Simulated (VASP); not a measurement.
# Cs2S3 (Cmc2_1) in VASP: single point with r2SCAN

Aim: the single point of Cs2S3 with r2SCAN.

All numbers are computed with VASP 6.6.1; they aren't measurements. Logs are shortened: lines on timing, memory, paths and dates and some standing lists are left out, and cuts for length are marked.

### Step 1. The cell of the first run

It takes space group Cmc2_1 (No. 36, orthorhombic). Conventional cell: a = 7.864 Å, b = 11.191 Å, c = 8.126 Å, α = 90.00°, β = 90.00°, γ = 90.00°. Cs (site symmetry m) has 10 S at 3.58 to 4.45 Å and 7 Cs at 4.08 to 4.73 Å within 4.8 Å. Cs (site symmetry m) has 11 S at 3.48 to 4.60 Å and 7 Cs at 4.08 to 4.73 Å within 4.8 Å. Within 3.1 Å of S (site symmetry m) lie 2 S at 2.31 Å. S (site symmetry 1) has 1 S at 2.31 Å within 3.1 Å.

### Step 2. Single point, r2SCAN

File POSCAR:

```
Cs2S3
1.0
    3.9318350000      5.5953220000      0.0000000000
    3.9318350000     -5.5953220000      0.0000000000
    0.0000000000      0.0000000000     -8.1256280000
Cs S
4 6
Direct
    0.5735000000      0.4265000000      0.3256000000
    0.4265000000      0.5735000000      0.8256000000
    0.0987000000      0.9013000000      0.0452000000
    0.9013000000      0.0987000000      0.5452000000
    0.7895000000      0.2105000000      0.0000000000
    0.2105000000      0.7895000000      0.5000000000
    0.0644000000      0.3970000000      0.1651000000
    0.9356000000      0.6030000000      0.6651000000
    0.6030000000      0.9356000000      0.1651000000
    0.3970000000      0.0644000000      0.6651000000
```

File INCAR.step1:

```
PREC = Accurate
ENCUT = 520
ISMEAR = -1
SIGMA = 0.1
LREAL = False
LASPH = True
NELM = 60
NBANDS = 47
GGA = PE
ALGO = Normal
EDIFF = 1E-4
LWAVE = True
LCHARG = False
```

File INCAR.step2:

```
PREC = Accurate
ENCUT = 520
EDIFF = 1E-6
ISMEAR = -1
SIGMA = 0.1
LREAL = False
LASPH = True
NELM = 60
ALGO = Normal
ISIF = 2
LWAVE = False
LCHARG = False
METAGGA = R2SCAN
LMIXTAU = True
NBANDS = 47
ISTART = 1
```

File KPOINTS:

```
regular mesh
0
Gamma
  4 4 3
```

Potentials or basis: VASP PAW PBE potentials, release 64 (Cs_sv, S).

Command:

```sh
$ cat potpaw_PBE.64/Cs_sv/POTCAR potpaw_PBE.64/S/POTCAR > POTCAR
$ cp INCAR.step1 INCAR
$ mpirun -np 1 vasp_std > vasp.out
$ cp INCAR.step2 INCAR
$ mpirun -np 1 vasp_std > vasp.out
```

OUTCAR:

```text
PREC = Accurate
   ENCUT = 520
   EDIFF = 1E-6
   ISMEAR = -1
   LREAL = False
   LASPH = True
   NELM = 60
   ISIF = 2
   METAGGA = R2SCAN
   ISTART = 1

 ion  position               nearest neighbor table
   1  0.574  0.426  0.326-
   2  0.426  0.574  0.826-
   3  0.099  0.901  0.045-
   4  0.901  0.099  0.545-
   5  0.789  0.211  0.000-   7 2.31   9 2.31
   6  0.211  0.789  0.500-   8 2.31  10 2.31
   7  0.064  0.397  0.165-   5 2.31
   8  0.936  0.603  0.665-   6 2.31
   9  0.603  0.936  0.165-   5 2.31
  10  0.397  0.064  0.665-   6 2.31

  LATTYP: Found a base centered orthorhombic cell.
 ALAT       =     7.8636700000
 B/A-ratio  =     1.4230815891
 C/A-ratio  =     1.0333124355

  Lattice vectors:

 A1 = (   3.9318350000,   5.5953220000,   0.0000000000)
 A2 = (   3.9318350000,  -5.5953220000,   0.0000000000)
 A3 = (   0.0000000000,   0.0000000000,  -8.1256280000)

Analysis of symmetry for initial positions (statically):
=====================================================================
 Subroutine PRICEL returns:
 Original cell was already a primitive cell.

 Routine SETGRP: Setting up the symmetry group for a
 base centered orthorhombic supercell.

 Subroutine GETGRP returns: Found  4 space group operations
 (whereof  2 operations were pure point group operations)
 out of a pool of  8 trial point group operations.

The static configuration has the point symmetry C_1h.
 The point group associated with its full space group is C_2v.

Analysis of symmetry for dynamics (positions and initial velocities):
=====================================================================
 Subroutine PRICEL returns:
 Original cell was already a primitive cell.

 Routine SETGRP: Setting up the symmetry group for a
 base centered orthorhombic supercell.

 Subroutine GETGRP returns: Found  4 space group operations
 (whereof  2 operations were pure point group operations)
 out of a pool of  8 trial point group operations.

The dynamic configuration has the point symmetry C_1h.
 The point group associated with its full space group is C_2v.

 Subroutine INISYM returns: Found  4 space group operations
 (whereof  2 operations are pure point group operations),
 and found     1 'primitive' translations

----------------------------------------------------------------------------------------

                                     Primitive cell

  volume of cell :     357.5257

  direct lattice vectors                    reciprocal lattice vectors
     3.931835000  5.595322000  0.000000000     0.127167086  0.089360362  0.000000000
     3.931835000 -5.595322000  0.000000000     0.127167086 -0.089360362  0.000000000
     0.000000000  0.000000000 -8.125628000     0.000000000  0.000000000 -0.123067411

  length of vectors
     6.838636907  6.838636907  8.125628000     0.155424394  0.155424394  0.123067411

  position of ions in fractional coordinates (direct lattice)
     0.573500000  0.426500000  0.325600000
     0.426500000  0.573500000  0.825600000
     0.098700000  0.901300000  0.045200000
     0.901300000  0.098700000  0.545200000
     0.789500000  0.210500000  0.000000000
     0.210500000  0.789500000  0.500000000
     0.064400000  0.397000000  0.165100000
     0.935600000  0.603000000  0.665100000
     0.603000000  0.935600000  0.165100000
     0.397000000  0.064400000  0.665100000

  ion indices of the primitive-cell ions
   primitive index   ion index
                 1           1
                 2           2
                 3           3
                 4           4
                 5           5
                 6           6
                 7           7
                 8           8
                 9           9
                10          10

----------------------------------------------------------------------------------------

 KPOINTS: regular mesh

Automatic generation of k-mesh.
 Grid dimensions read from file:
 generate k-points for:    4    4    3

 Generating k-lattice:

  Cartesian coordinates                     Fractional coordinates (reciprocal lattice)
     0.031791772  0.022340091  0.000000000     0.250000000  0.000000000  0.000000000
     0.031791772 -0.022340091  0.000000000     0.000000000  0.250000000  0.000000000
     0.000000000  0.000000000 -0.041022470     0.000000000  0.000000000  0.333333333

  Length of vectors
     0.038856098  0.038856098  0.041022470

  Shift w.r.t. Gamma in fractional coordinates (k-lattice)
     0.000000000  0.000000000  0.000000000

 Subroutine IBZKPT returns following result:
 ===========================================

 Found     14 irreducible k-points:

 Following reciprocal coordinates:
            Coordinates               Weight
  0.000000  0.000000  0.000000      1.000000
  0.250000 -0.000000  0.000000      4.000000
  0.500000 -0.000000  0.000000      2.000000
  0.250000  0.250000  0.000000      2.000000
  0.500000  0.250000  0.000000      4.000000
 -0.250000  0.250000  0.000000      2.000000
  0.500000  0.500000  0.000000      1.000000
  0.000000  0.000000  0.333333      2.000000
  0.250000 -0.000000  0.333333      8.000000
  0.500000 -0.000000  0.333333      4.000000
  0.250000  0.250000  0.333333      4.000000
  0.500000  0.250000  0.333333      8.000000
 -0.250000  0.250000  0.333333      4.000000
  0.500000  0.500000  0.333333      2.000000
   k-points           NKPTS =     14   k-points in BZ     NKDIM =     14   number of bands    NBANDS=     47
   number of dos      NEDOS =    301   number of ions     NIONS =     10
   total plane-waves  NPLWV = 174960
   dimension x,y,z NGX =    54 NGY =   54 NGZ =   60
   dimension x,y,z NGXF=   108 NGYF=  108 NGZF=  120
   ions per type =               4   6
   NGX,Y,Z   is equivalent  to a cutoff of  13.13, 13.13, 12.28 a.u.
   NGXF,Y,Z  is equivalent  to a cutoff of  26.25, 26.25, 24.55 a.u.
 SYSTEM =  unknown system
   PREC   = accura    normal or accurate (medium, high low for compatibility)
   ISTART =      1    job   : 0-new  1-cont  2-samecut
   ICHARG =      0    charge: 1-file 2-atom 10-const
   ISPIN  =      1    spin polarized calculation?
   LNONCOLLINEAR =      F non collinear calculations
   LSORBIT =      F    spin-orbit coupling
   LASPH  =      T    aspherical Exc in radial PAW
   ENCUT  =  520.0 eV  38.22 Ry    6.18 a.u.  12.72 12.72 15.11*2*pi/ulx,y,z
   NELM   =     60;   NELMIN=  2; NELMDL=  0     # of ELM steps
   EDIFF  = 0.1E-05   stopping-criterion for ELM
   LREAL  =      F    real-space projection
   EDIFFG = 0.1E-04   stopping-criterion for IOM
   NSW    =      0    number of steps for IOM
   IBRION =     -1    ionic relax: 0-MD 1-quasi-New 2-CG
   NFREE  =      0    steps in history (QN), initial steepest desc. (CG)
   ISIF   =      2    stress and relaxation
   ISYM   =      2    0-nonsym 1-usesym 2-fastsym
   POTIM  = 0.5000    time-step for ionic-motion
   TEBEG  =    0.0;   TEEND  =   0.0 temperature during run
   PSTRESS=    0.0 pullay stress
   NELECT =      72.0000    total number of electrons
   NUPDOWN=      -1.0000    fix difference up-down
   EMIN   =  10.00;   EMAX   =-10.00  energy-range for DOS
   EFERMI =   0.00;   METHOD = LEGACY
   ISMEAR =    -1;   SIGMA  =   0.10  broadening in eV -4-tet -1-fermi 0-gaus
   EFERMI_NEDOS =   21; number of points for ismear=-14 and -15
   IALGO  =     38    algorithm
   IMIX   =      4    mixing-type and parameters
     AMIX     =   0.40;   BMIX     =  1.00
     AMIX_MAG =   1.60;   BMIX_MAG =  1.00
  volume/ion in A,a.u.               =      35.75       241.27
  Fermi-wavevector in a.u.,A,eV,Ry     =   0.959585  1.813352 12.528278  0.920802
  Thomas-Fermi vector in A             =   2.088794
   LORBIT       =      0    0 simple, 1 ext, 2 COOP (PROOUT), +10 PAW based schemes
   METAGGA = R2SCAN    functional components
   LHFCALC =     F    Hartree Fock is set to
   AEXX    =    0.0000 exact exchange contribution
   IVDW    =     0    specifies the selected vdW correction
   LEPSILON=     F    determine dielectric tensor
   LRPA    =     F    only Hartree local field effects (RPA)
 non-spin polarized calculation
  energy-cutoff  :      520.00
  volume of cell :      357.53
 maximum number of plane-waves:      9638
 NGX is ok and might be reduce to    54
   NGX = 25   NGY = 25   NGZ = 31

 number of electron      71.9999991 magnetization

 Free energy of the ion-electron system (eV)
  ---------------------------------------------------
  ext. energy  EPLUGINS =         0.00000000
  ---------------------------------------------------
  free energy    TOTEN  =      -156.96157134 eV

  energy without entropy =     -156.95972694  energy(sigma->0) =     -156.96064914

 E-fermi :   1.8147     XC(G=0):  -8.3773

 val. band max:        1.0996844392   @ k =   0.2500   0.2500   0.0000
 cond. band min:       2.2655781108   @ k =   0.5000   0.5000   0.0000
 fundamental gap:      1.1658936716
 Fermi energy:         1.8146855894

 k-point     1 :       0.0000    0.0000    0.0000
  band No.  band energies     occupation
      1     -20.7069      2.00000
      2     -20.6639      2.00000
      3     -20.2263      2.00000
      4     -20.2059      2.00000
      5     -13.1424      2.00000
      6     -13.0725      2.00000
[... 39 lines left out ...]
     46       6.8200      0.00000
     47       7.0973      0.00000

 k-point     2 :       0.2500   -0.0000    0.0000
  band No.  band energies     occupation
      1     -20.7050      2.00000
      2     -20.6642      2.00000
      3     -20.2271      2.00000
      4     -20.2056      2.00000
      5     -13.1392      2.00000
      6     -13.0871      2.00000
[... 39 lines left out ...]
     46       6.7022      0.00000
     47       7.0145      0.00000

 k-point     3 :       0.5000   -0.0000    0.0000
  band No.  band energies     occupation
      1     -20.7031      2.00000
      2     -20.6645      2.00000
      3     -20.2279      2.00000
      4     -20.2053      2.00000
      5     -13.1221      2.00000
      6     -13.1159      2.00000
[... 39 lines left out ...]
     46       6.6875      0.00000
     47       6.7768      0.00000

 k-point     4 :       0.2500    0.2500    0.0000
  band No.  band energies     occupation
      1     -20.7033      2.00000
      2     -20.6643      2.00000
      3     -20.2279      2.00000
      4     -20.2054      2.00000
      5     -13.1265      2.00000
      6     -13.1117      2.00000
[... 439 lines left out ...]
     46       6.6915      0.00000
     47       6.7840      0.00000

 k-point    13 :      -0.2500    0.2500    0.3333
  band No.  band energies     occupation
      1     -20.6942      2.00000
      2     -20.6744      2.00000
      3     -20.2215      2.00000
      4     -20.2107      2.00000
      5     -13.1484      2.00000
      6     -13.1030      2.00000
[... 39 lines left out ...]
     46       6.9327      0.00000
     47       7.0903      0.00000

 k-point    14 :       0.5000    0.5000    0.3333
  band No.  band energies     occupation
      1     -20.6923      2.00000
      2     -20.6740      2.00000
      3     -20.2218      2.00000
      4     -20.2105      2.00000
      5     -13.1685      2.00000
      6     -13.1130      2.00000
[... 39 lines left out ...]
     46       6.8621      0.00000
     47       7.0953      0.00000

------------------------ aborting loop because EDIFF is reached ----------------------------------------

  FORCE on cell =-STRESS in cart. coord.  units (eV):
  Direction    XX          YY          ZZ          XY          YZ          ZX
  --------------------------------------------------------------------------------------
  -------------------------------------------------------------------------------------
  Total      -11.1741716     -1.4018840     -6.5782057      0.0000000      0.0000000      0.0000000
  in kB      -50.0747303     -6.2822522    -29.4788631      0.0000000      0.0000000      0.0000000
  external PRESSURE =     -28.6119485 kB  Pullay stress =       0.0000000 kB

 VOLUME and BASIS-vectors are now :
 -----------------------------------------------------------------------------
  energy-cutoff  :      520.00
  volume of cell :      357.53
      direct lattice vectors                 reciprocal lattice vectors
     3.931835000  5.595322000  0.000000000     0.127167086  0.089360362  0.000000000
     3.931835000 -5.595322000  0.000000000     0.127167086 -0.089360362  0.000000000
     0.000000000  0.000000000 -8.125628000     0.000000000  0.000000000 -0.123067411

 POSITION                                       TOTAL-FORCE (eV/Angst)
 -----------------------------------------------------------------------------------
      3.93184      0.82251     -2.64570        -0.000000      0.056851      0.044371
      3.93184     -0.82251     -6.70852        -0.000000     -0.056851      0.044371
      3.93183     -4.49081     -0.36728        -0.000000     -0.019347      0.030133
      3.93183      4.49081     -4.43009        -0.000000      0.019347      0.030133
      3.93183      3.23969      0.00000        -0.000000      0.820864     -2.379512
      3.93183     -3.23969     -4.06281        -0.000000     -0.820864     -2.379512
      1.81415     -1.86100     -1.34154        -1.511408     -0.412509      1.152504
      6.04952      1.86100     -5.40436         1.511408      0.412509      1.152504
      6.04952     -1.86100     -1.34154         1.511408     -0.412509      1.152504
      1.81415      1.86100     -5.40436        -1.511408      0.412509      1.152504
 -----------------------------------------------------------------------------------
    total drift:                                0.000000      0.000000      0.001213

  FREE ENERGIE OF THE ION-ELECTRON SYSTEM (eV)
  ---------------------------------------------------
  free  energy   TOTEN  =      -156.9615713363 eV

  energy  without entropy=     -156.9597269407  energy(sigma->0) =     -156.96064914
```

Run time: 20 min. Hardware: 1 thread of Intel Xeon Platinum 8259CL at 2.50GHz (Skylake/Cascade Lake), shared host; peak memory 0.55 GiB.

What came out:

```
Free energy            : -156.9616 eV
Pressure               : -2.9 GPa
Largest force          : 2.517 eV/Å
Band gap on the k mesh : 1.17 eV (least direct gap 1.22 eV)
```

Forces on the atoms (eV/Å):
```
Cs   0.000  0.057  0.044
Cs   0.000 -0.057  0.044
Cs   0.000 -0.019  0.030
Cs   0.000  0.019  0.030
S    0.000  0.821 -2.380
S    0.000 -0.821 -2.380
S   -1.511 -0.413  1.153
S    1.511  0.413  1.153
S    1.511 -0.413  1.153
S   -1.511  0.413  1.153
```

Levels at points of the mesh, in eV from the valence-band top:
```tsv
k point	band 32	band 33	band 34	band 35	band 36	band 37	band 38	band 39	band 40	band 41
(0.00, 0.00, 0.00)	-0.93	-0.59	-0.54	-0.16	-0.12	1.33	2.19	2.39	3.20	3.76
(0.50, 0.00, 0.00)	-0.96	-0.84	-0.79	-0.13	-0.02	2.23	2.23	2.55	2.59	4.60
(0.50, 0.50, 0.00)	-1.08	-0.72	-0.52	-0.23	-0.05	1.17	2.14	2.48	3.23	4.60
```

Caveat: the PAW data sets were made with another functional, which shifts forces and pressure a little; spin-orbit coupling is left out, which moves the levels of the heavy elements. A k mesh can miss the band edges.
